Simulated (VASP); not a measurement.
Here is the system:

```
CELL_PARAMETERS angstrom
      0.00000     1.75495     1.75495
      1.75495     0.00000     1.75495
      1.75495     1.75495     0.00000
ATOMIC_POSITIONS crystal
  Ni 0.00000 0.00000 0.00000
```

The numbers are results of PBE GGA, VASP's PBE PAW potentials (set 64) (plane waves; VASP), not measurements. Settings: 300 eV cut-off, 11×11×11 Γ-centred mesh, Gaussian smearing of 0.050 eV, potentials Ni.

The run has a spin-polarised start.

Task: Estimate the cell moment, energy per atom (σ→0), band gap (on the k-mesh) with the smallest direct gap where there is one.

Result: 
| Property | Value |
|---|---|
| band gap (on the k-mesh) | none (metal, semimetal or under 0.01 eV) |
| cell moment | 0.57 μB |
| energy per atom (σ→0) | -5.482 eV/atom |

Task: Give the moment on each site (PAW-sphere projection).

Result: 
```csv
site,moment (μB)
Ni1,0.58
```

The structure comes from a computed database's Ni entry; how it stands against other phases isn't given here. The cell was not relaxed at this level.
